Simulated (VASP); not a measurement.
Consider the following.

```yaml
crystal:
  lattice:
    - [0.00000, 2.34332, 2.34332]
    - [2.27507, 0.00000, 2.34332]
    - [2.27507, 2.34332, 0.00000]
  atoms:
    - { symbol: Ga, position: [0.00000, 0.00000, 0.00000] }
    - { symbol: N, position: [0.25000, 0.25000, 0.25000] }
```

Calculation: PBE GGA, VASP's PBE PAW potentials (set 64) (plane waves; VASP). Numerical set-up: 600 eV cut-off, 10×10×10 Γ-centred mesh, Gaussian smearing of 0.050 eV, potentials Ga_d N.

### Question
What does the run give for the energy per atom (σ→0), pressure, band gap (on the k-mesh) with the smallest direct gap where there is one?

### Answer

| Item | Value |
|---|---|
| band gap (on the k-mesh) | 1.07 eV |
| smallest direct gap (on the k-mesh) | 1.07 eV |
| energy per atom (σ→0) | -6.054 eV/atom |
| pressure | -9.09 GPa |

Total energies compare only between runs with the same potentials, cut-off and functional.

The compound is GaN in the zinc blende structure, a metastable form; wurtzite is the usual one. This cell was strained or had an atom moved on purpose.
